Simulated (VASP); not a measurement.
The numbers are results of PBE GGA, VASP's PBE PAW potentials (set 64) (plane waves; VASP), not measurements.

A VASP calculation is set up with these files.

KPOINTS:
```
Automatic mesh
0
Gamma
4 4 4
0 0 0
```

INCAR:
```
SYSTEM = GaAgSe2
PREC = Accurate
ENCUT = 400
EDIFF = 1E-6
NELM = 100
ALGO = Normal
LREAL = .FALSE.
LASPH = .TRUE.
ISMEAR = 0
SIGMA = 0.05
GGA = PE
LMAXMIX = 4
LWAVE = .TRUE.
LCHARG = .FALSE.
```

### POSCAR
```
GaAgSe2
1
   -3.0236276439     3.0236276439     5.6091140667
    3.0236276439    -3.0236276439     5.6091140667
    3.0236276439     3.0236276439    -5.6091140667
Ga Ag Se
2 2 4
Direct
  0.2500000000   0.7500000000   0.5000000000
  0.5000000000   0.5000000000   0.0000000000
  0.0000000000   0.0000000000   0.0000000000
  0.7500000000   0.2500000000   0.5000000000
  0.5963305415   0.6250000000   0.4713305415
  0.3750000000   0.8463305415   0.9713305415
  0.1536694585   0.1250000000   0.5286694585
  0.8750000000   0.4036694585   0.0286694585
```

POTCAR, in this order: Ga_d Ag Se (PBE.64 set). Program: vasp_std.

Q: What does the run give for the energy per atom (σ→0), band gap (on the k-mesh)?

A: 
```json
{
 "energy per atom (σ→0)": "-3.610 eV/atom",
 "band gap (on the k-mesh)": "0.23 eV"
}
```

OSZICAR:
```
...
DAV:   9    -0.288772367577E+02   -0.12666E-02   -0.12906E-02  1382   0.664E-01    0.182E-01
DAV:  10    -0.288775425495E+02   -0.30579E-03   -0.70237E-04  1565   0.160E-01    0.107E-01
DAV:  11    -0.288779223078E+02   -0.37976E-03   -0.51236E-04  1206   0.112E-01    0.112E-02
DAV:  12    -0.288779237031E+02   -0.13954E-05   -0.29048E-05  1434   0.491E-02    0.811E-03
DAV:  13    -0.288779266366E+02   -0.29335E-05   -0.81420E-06  1137   0.129E-02    0.474E-03
DAV:  14    -0.288779279425E+02   -0.13059E-05   -0.18126E-06   860   0.625E-03    0.258E-03
DAV:  15    -0.288779281263E+02   -0.18374E-06   -0.41260E-07   788   0.351E-03
   1 F= -.28877928E+02 E0= -.28877925E+02  d E =-.541973E-05
```

The structure comes from a computed database's GaAgSe2 entry (I-42d); how it stands against other phases isn't given here. It was relaxed first.
